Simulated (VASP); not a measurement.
Level of theory: PBEsol GGA, VASP's PBE PAW potentials (set 64) (plane waves; VASP 6.6.1).

Input for VASP

**KPOINTS**
```
kpoints
0
Gamma
 11 11 11
```

KPOINTS_OPT:
```
k-points along high-symmetry lines
16
Line-mode
Reciprocal
  0.000000   0.000000   0.000000 ! GAMMA
 -0.500000  -0.500000   0.000000 ! X

 -0.500000  -0.500000   0.000000 ! X
 -0.375000  -0.375000   0.250000 ! U

 -0.375000   0.000000   0.375000 ! K
  0.000000   0.000000   0.000000 ! GAMMA

  0.000000   0.000000   0.000000 ! GAMMA
  0.000000   0.000000   0.500000 ! L

  0.000000   0.000000   0.500000 ! L
 -0.500000  -0.250000   0.250000 ! W

 -0.500000  -0.250000   0.250000 ! W
 -0.500000  -0.500000   0.000000 ! X
```

INCAR:
```
# general
SYSTEM  = InSb
PREC    = Accurate
ENCUT   = 400   # plane-wave cut-off (eV)
LREAL   = .FALSE.   # projection in real space or not
LASPH   = .TRUE.

# electronic loop
EDIFF   = 1E-7   # SCF stop (eV)
NELM    = 100   # most electronic steps
ALGO    = Normal   # blocked Davidson
LMAXMIX = 4   # l cut-off of mixed one-centre charges

# smearing
ISMEAR  = 0   # Gaussian
SIGMA   = 0.05   # width (eV)

# functional
GGA     = PS   # PBEsol

# ions
ISIF    = 2

# output
LWAVE   = .TRUE.
LCHARG  = .FALSE.
LORBIT  = 11   # lm-projected
```

### POSCAR
```
InSb
6.5184010
  0.0000000000   0.4999999976   0.4999999976
  0.4999999976   0.0000000000   0.4999999976
  0.4999999976   0.4999999976   0.0000000000
In Sb
1 1
Cartesian
  0.0000000000   0.0000000000   0.0000000000
  0.2499999988   0.2499999988   0.2499999988
```

POTCAR, in this order: In_d Sb (PBE.64 set). Program: vasp_std.

Output

OSZICAR:
```
       N       E                     dE             d eps       ncg     rms          rms(c)
DAV:   1     0.101860257234E+03    0.10186E+03   -0.69750E+03  1456   0.113E+03
DAV:   2    -0.116898906036E+01   -0.10303E+03   -0.10045E+03  1566   0.279E+02
DAV:   3    -0.766236624924E+01   -0.64934E+01   -0.64631E+01  1871   0.806E+01
DAV:   4    -0.783256648827E+01   -0.17020E+00   -0.17015E+00  1773   0.155E+01
DAV:   5    -0.784125435994E+01   -0.86879E-02   -0.86877E-02  2120   0.280E+00    0.395E+00
DAV:   6    -0.772284400379E+01    0.11841E+00   -0.20414E-01  2006   0.830E+00    0.224E+00
DAV:   7    -0.770051928550E+01    0.22325E-01   -0.74345E-02  1908   0.324E+00    0.617E-01
DAV:   8    -0.769972517733E+01    0.79411E-03   -0.77892E-03  1922   0.122E+00    0.259E-01
DAV:   9    -0.770009884184E+01   -0.37366E-03   -0.74026E-04  1621   0.286E-01    0.718E-02
DAV:  10    -0.770010352788E+01   -0.46860E-05   -0.38671E-05  2019   0.519E-02    0.370E-02
DAV:  11    -0.770012491720E+01   -0.21389E-04   -0.37173E-05  1576   0.553E-02    0.234E-02
DAV:  12    -0.770012539878E+01   -0.48158E-06   -0.11887E-06  1606   0.918E-03    0.594E-03
DAV:  13    -0.770012542157E+01   -0.22789E-07   -0.63587E-07  1591   0.778E-03
   1 F= -.77001254E+01 E0= -.77000963E+01  d E =-.583423E-04
       N       E                     dE             ncg
       N       E                     dE             ncg
```

### OUTCAR
```
------------------------ aborting loop because EDIFF is reached ----------------------------------------
  FORCE on cell =-STRESS in cart. coord.  units (eV):
  Direction    XX          YY          ZZ          XY          YZ          ZX
  --------------------------------------------------------------------------------------
  Total        0.0054291      0.0054291      0.0054291     -0.0000000      0.0000000      0.0000000
  in kB        0.1256251      0.1256251      0.1256251     -0.0000000      0.0000000      0.0000000
  external PRESSURE =       0.1256251 kB  Pullay stress =       0.0000000 kB
  volume of cell :       69.24
      direct lattice vectors                 reciprocal lattice vectors
     0.000000000  3.259200484  3.259200484    -0.153411857  0.153411857  0.153411857
     3.259200484  0.000000000  3.259200484     0.153411857 -0.153411857  0.153411857
     3.259200484  3.259200484  0.000000000     0.153411857  0.153411857 -0.153411857
  FREE ENERGIE OF THE ION-ELECTRON SYSTEM (eV)
  ---------------------------------------------------
  free  energy   TOTEN  =        -7.7001254216 eV

  energy  without entropy=       -7.7000670793  energy(sigma->0) =       -7.70009625

 total charge

# of ion       s       p       d       tot
------------------------------------------
    1        0.872   0.701   9.864  11.437
    2        1.141   1.319   0.019   2.479
--------------------------------------------------
tot          2.013   2.020   9.883  13.916
```
(Selected blocks of OUTCAR.)

The compound is InSb in the zinc blende structure. It was relaxed first.
